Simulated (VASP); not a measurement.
Computed with r2SCAN meta-GGA, VASP's PBE PAW potentials (set 64) (plane waves; VASP 6.6.1).

A VASP calculation is set up with these files.

**INCAR**
```
SYSTEM = GaAs(110) slab
PREC = Normal; ENCUT = 400; LREAL = .FALSE.
LASPH = .TRUE.
EDIFF = 1E-6; NELM = 100; NELMIN = 4
ALGO = Normal; LMAXMIX = 4; LMIXTAU = .TRUE.
ISMEAR = 0; SIGMA = 0.05
METAGGA = R2SCAN
LWAVE = .FALSE.; LCHARG = .FALSE.; LORBIT = 11
LVHAR = .TRUE.
DIPOL = 0.5 0.5 0.5
LDIPOL = .TRUE.; IDIPOL = 3
```

POSCAR:
```
GaAs(110) slab
1
    5.6677161471     0.0000000000     0.0000000000
    0.0000000000     4.0076802067     0.0000000000
    0.0000000000     0.0000000000    27.0700756421
Ga As
6 6
Direct
  0.9463788057   0.0000000000   0.6698283057
  0.5188785198   0.5000000000   0.6153847875
  0.0174310313   0.0000000000   0.5360150245
  0.5174310313   0.5000000000   0.4639849755
  0.0188785198   0.0000000000   0.3846152125
  0.4463788057   0.5000000000   0.3301716943
  0.2687872287   0.0000000000   0.6112922887
  0.7363027167   0.5000000000   0.6946999043
  0.2622216978   0.0000000000   0.4610314262
  0.7622216978   0.5000000000   0.5389685738
  0.2363027167   0.0000000000   0.3053000957
  0.7687872287   0.5000000000   0.3887077113
```

File KPOINTS:
```
Automatic
0
Gamma
 4 5 1
0 0 0
```

POTCAR, in this order: Ga_d As (PBE.64 set). Program: vasp_std. Read from the step before: WAVECAR.

The resulting files:

### OUTCAR
```
 ion  position               nearest neighbor table
   1  0.946  0.000  0.670-   7 2.42   8 2.43   8 2.43
   2  0.519  0.500  0.615-   7 2.46   7 2.46   8 2.48  10 2.49
   3  0.017  0.000  0.536-   9 2.46  10 2.47  10 2.47   7 2.49
   4  0.517  0.500  0.464-  10 2.46   9 2.47   9 2.47  12 2.49
   5  0.019  0.000  0.385-  12 2.46  12 2.46  11 2.48   9 2.49
   6  0.446  0.500  0.330-  12 2.42  11 2.43  11 2.43
   7  0.269  0.000  0.611-   1 2.42   2 2.46   2 2.46   3 2.49
   8  0.736  0.500  0.695-   1 2.43   1 2.43   2 2.48
   9  0.262  0.000  0.461-   3 2.46   4 2.47   4 2.47   5 2.49
  10  0.762  0.500  0.539-   4 2.46   3 2.47   3 2.47   2 2.49
  11  0.236  0.000  0.305-   6 2.43   6 2.43   5 2.48
  12  0.769  0.500  0.389-   6 2.42   5 2.46   5 2.46   4 2.49
  LATTYP: Found a simple orthorhombic cell.
 ALAT       =     4.0076802067
 B/A-ratio  =     1.4142136734
 C/A-ratio  =     6.7545498258
 Subroutine PRICEL returns:
 Original cell was already a primitive cell.
 Subroutine GETGRP returns: Found  4 space group operations
The static configuration has the point symmetry C_1h.
 The point group associated with its full space group is C_2v.
The dynamic configuration has the point symmetry C_1h.
 Subroutine INISYM returns: Found  4 space group operations
 Subroutine IBZKPT returns following result:
...
```

File OSZICAR:
```
       N       E                     dE             d eps       ncg     rms          rms(c)
DAV:   1    -0.160230486639E+03   -0.16023E+03   -0.70564E-06   880   0.143E-02    0.449E-04
DAV:   2    -0.160230485751E+03    0.88748E-06   -0.82588E-07   864   0.703E-03    0.282E-04
DAV:   3    -0.160230486580E+03   -0.82890E-06   -0.57453E-07   768   0.489E-03    0.176E-04
DAV:   4    -0.160230485393E+03    0.11870E-05   -0.54704E-07   760   0.484E-03    0.993E-05
DAV:   5    -0.160230486557E+03   -0.11633E-05   -0.52449E-07   760   0.409E-03    0.553E-05
DAV:   6    -0.160230485465E+03    0.10911E-05   -0.37177E-07   760   0.310E-03    0.430E-05
DAV:   7    -0.160230485917E+03   -0.45152E-06   -0.91818E-08   736   0.178E-03
   1 F= -.16023049E+03 E0= -.16023049E+03  d E =-.650094E-13
```

File OUTCAR:
```
------------------------ aborting loop because EDIFF is reached ----------------------------------------
  FORCE on cell =-STRESS in cart. coord.  units (eV):
  Direction    XX          YY          ZZ          XY          YZ          ZX
  --------------------------------------------------------------------------------------
  Total       -1.9101756     -2.7175257     -1.3162764      0.0000000      0.0000000      0.0000000
  in kB       -4.9772935     -7.0809842     -3.4297864      0.0000000      0.0000000      0.0000000
  external PRESSURE =      -5.1626880 kB  Pullay stress =       0.0000000 kB
  volume of cell :      614.88
      direct lattice vectors                 reciprocal lattice vectors
     5.667716147  0.000000000  0.000000000     0.176437912  0.000000000  0.000000000
     0.000000000  4.007680207  0.000000000     0.000000000  0.249520907  0.000000000
     0.000000000  0.000000000 27.070075642     0.000000000  0.000000000  0.036941160
 POSITION                                       TOTAL-FORCE (eV/Angst)
 -----------------------------------------------------------------------------------
      5.36381      0.00000     18.13230        -0.054642      0.000000     -0.027765
      2.94086      2.00384     16.65851         0.024308      0.000000     -0.048168
      0.09879      0.00000     14.50997        -0.046379      0.000000     -0.013680
      2.93265      2.00384     12.56011        -0.046379      0.000000      0.013680
      0.10700      0.00000     10.41156         0.024308      0.000000      0.048168
      2.52995      2.00384      8.93777        -0.054642      0.000000      0.027765
      1.52341      0.00000     16.54773        -0.026302      0.000000     -0.089100
      4.17315      2.00384     18.80558         0.019783      0.000000      0.005855
      1.48620      0.00000     12.48016         0.083232      0.000000      0.062765
      4.32006      2.00384     14.58992         0.083232      0.000000     -0.062765
      1.33930      0.00000      8.26450         0.019783      0.000000     -0.005855
      4.35727      2.00384     10.52235        -0.026302      0.000000      0.089100
 -----------------------------------------------------------------------------------
    total drift:                                0.080007     -0.000000      0.000014
  FREE ENERGIE OF THE ION-ELECTRON SYSTEM (eV)
  ---------------------------------------------------
  free  energy   TOTEN  =      -160.2304859169 eV

  energy  without entropy=     -160.2304859169  energy(sigma->0) =     -160.23048592

 total charge

# of ion       s       p       d       tot
------------------------------------------
    1        0.916   0.685   9.978  11.579
    2        0.846   0.771   9.997  11.613
    3        0.848   0.769   9.993  11.610
    4        0.848   0.769   9.993  11.610
    5        0.846   0.771   9.997  11.613
    6        0.916   0.685   9.978  11.579
    7        1.207   1.629   0.032   2.868
    8        1.253   1.528   0.027   2.808
    9        1.207   1.619   0.031   2.856
   10        1.207   1.619   0.031   2.856
   11        1.253   1.528   0.027   2.808
   12        1.207   1.629   0.032   2.868
--------------------------------------------------
tot         12.554  14.000  60.117  86.671
```
(Selected blocks of OUTCAR.)

This is a static run at fixed atoms, and its electronic loop converged. The slab is not fully relaxed: forces of up to 0.10 eV/Å remain.

The cell is a thin slab with vacuum, built from GaAs (zinc blende): (110) face.
